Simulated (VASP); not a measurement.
Method: PBE GGA, VASP's PBE PAW potentials (set 64) (plane waves; VASP).

The input files of a VASP run:

**INCAR**
```
ALGO = Normal
DIPOL = 0.5 0.5 0.5
EDIFF = 1E-6
ENCUT = 450
GGA = PE
IDIPOL = 3
ISMEAR = 0
LASPH = .TRUE.
LCHARG = .FALSE.
LDIPOL = .TRUE.
LORBIT = 11
LREAL = Auto
LVHAR = .TRUE.
LWAVE = .FALSE.
NELM = 100
NELMIN = 4
PREC = Normal
SIGMA = 0.05
SYSTEM = BP(110) slab
```

File POSCAR:
```
BP(110) slab
1.0
  4.5462595402   0.0000000000   0.0000000000
  0.0000000000   3.2146911636   0.0000000000
  0.0000000000   0.0000000000  31.0941361171
P B
10 10
direct
  0.2419321243   0.0000000000   0.7372857205
  0.2559820741   0.0000000000   0.6297591054
  0.7617274643   0.5000000000   0.6813954533
  0.2575564167   0.0000000000   0.5259152956
  0.7578701144   0.5000000000   0.5777414351
  0.2578701144   0.0000000000   0.4222585649
  0.7575564167   0.5000000000   0.4740847044
  0.2617274643   0.0000000000   0.3186045467
  0.7559820741   0.5000000000   0.3702408946
  0.7419321243   0.5000000000   0.2627142795
  0.4488385621   0.5000000000   0.7217474310
  0.0053232650   0.0000000000   0.6815613094
  0.5053161881   0.5000000000   0.6292478791
  0.0076650643   0.0000000000   0.5777306697
  0.5077887267   0.5000000000   0.5259406260
  0.0077887267   0.0000000000   0.4740593740
  0.5076650643   0.5000000000   0.4222693303
  0.0053161881   0.0000000000   0.3707521209
  0.5053232650   0.5000000000   0.3184386906
  0.9488385621   0.0000000000   0.2782525690
```

### KPOINTS
```
Automatic mesh
0
Gamma
5 6 1
0 0 0
```

POTCAR, in this order: P B (PBE.64 set). Program: vasp_std. Read from the step before: WAVECAR.

Q: What will the output report for the number of irreducible k-points (NKPTS), largest plane-wave count, number of space-group operations, FFT grid (NGX, NGY, NGZ)?

A: 
```
Quantity                                        Value
--------------------------------------  -------------
number of irreducible k-points (NKPTS)             12
largest plane-wave count                         9931
number of space-group operations                    4
FFT grid (NGX, NGY, NGZ)                24 × 18 × 162
```

The cell is a thin slab with vacuum, built from BP (zinc blende): (110) face.
